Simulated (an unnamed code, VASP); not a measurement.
Two plane-wave programs on BeSi

INCAR

```
ALGO = Normal
EDIFF = 1E-6
EDIFFG = -0.04
ENCUT = 600
GGA = PE
IBRION = 2
ISIF = 3
ISMEAR = 0
LASPH = True
LCHARG = False
LREAL = False
LWAVE = False
NELM = 60
NSW = 90
PREC = Accurate
SIGMA = 0.1
```

KPOINTS

```
k-points
0
Gamma
  6 6 2
```

The input POSCAR:

```
BeSi
1.0
    2.4844569000      0.0000000000      0.0000000000
   -1.2422284500      2.1516027900      0.0000000000
    0.0000000000      0.0000000000      8.1142362200
Be Si
1 1
Direct
    0.0000000000      0.0000000000      0.0000000000
    0.0000000000      0.0000000000      0.5000000000
```

Input for the unnamed code:

```yaml
crystal:
  lattice:
    - [2.4844569, 0.0, 0.0]
    - [-1.24222845, 2.15160279, 0.0]
    - [0.0, 0.0, 8.11423622]
  atoms:
    - { symbol: Be, position: [0.0, 0.0, 0.0] }
    - { symbol: Si, position: [0.0, 0.0, 0.5] }
basis:
  ecutwfc: 420
kpoints:
  mp_grid: { grid: [6, 6, 2] }
hamiltonian:
  xc: pbe
scf:
  occupations: { method: gaussian, width: 0.1 }
  lower_state_search: "off"
output:
  forces: true
  stress: true
  eigenvalues: true
relax:
  adjacent_minimum: "off"
  f_tol: 0.04
  max_steps: 70
  cell: { stress_tol: 0.4 }
```

Change from the starting cell: ordered superstructure of hcp with vacancies (P6/mmm, No. 191).

Alike in both runs: task relaxation of cell and atoms; functional PBE; k mesh 6 × 6 × 2; occupations gaussian, width 0.1 eV; no spin polarisation.

|  | VASP | unnamed code |
| --- | --- | --- |
| version | VASP 6.6.1 | unnamed code |
| potentials or method | VASP PAW PBE potentials, release 64 (Be, Si) | scalar-relativistic, plane waves, PAW |
| plane-wave cutoff (eV) | 600 | 420 |
| valence electrons in the cell | 6 | 6 |

```csv
,VASP,unnamed code,unnamed code less VASP
"gap on the k mesh at the Fermi level, each at its own relaxed structure (eV)",none,none,-
relaxed volume (Å³/atom),14.69,14.74,+0.054
relaxed cell length with the largest relative difference (Å),5.960,5.970,+0.0106
energy change over the relaxation (meV/atom),-171,-171,-0.1
```

A gap of «none» marks a metal or a gap that the smearing closes.

Caveats: the k mesh is coarse (spacing up to 0.49 Å⁻¹), so the values aren't converged; the volume moved by over 15 % (VASP).

Cost of the runs:

|  | unnamed code | VASP |
| --- | --- | --- |
| wall time | 5.6 s | not given |
| run on | 1 thread | 1 core |
| processor | Arm Neoverse V1 | Intel Xeon 6975P-C (Granite Rapids) |
| launch command | `dft run input.yaml --threads 1 --pin off --max-ram 2048MiB --backend cpu --events-out ev --progress --plain --runs-dir out` | `mpirun -np 1 vasp_std > vasp.out` |

Each run was timed once on a host shared with other jobs, which can slow it. The unnamed code's time covers its whole relaxation, of 9 steps. The unnamed code was a development build.
